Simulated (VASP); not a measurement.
Data:

```
CELL_PARAMETERS angstrom
      3.95971     0.00000     0.00000
      0.00000     2.84152     2.85122
      0.00000    -2.84152     2.85122
ATOMIC_POSITIONS crystal
  K  0.50000 0.51236 0.51236
  Nb 0.00000 0.00041 0.00041
  O  0.00000 0.53277 0.02873
  O  0.00000 0.02873 0.53277
  O  0.50000 0.03375 0.03375
```

All values below come from PBEsol GGA, VASP's PBE PAW potentials (set 64) (plane waves; VASP 6.6.1). Run with 520 eV cut-off, Gaussian smearing of 0.050 eV, potentials K_sv Nb_sv O.

**Question.** What does the run give for the band gap (along the path) with the smallest direct gap where there is one?

**Answer.** 
```json
{
 "band gap (along the path)": "1.93 eV",
 "smallest direct gap (along the path)": "2.77 eV"
}
```

Total energies compare only between runs with the same potentials, cut-off and functional.

The structure comes from a computed database's KNbO3 entry (Amm2); how it stands against other phases isn't given here. It was relaxed first.
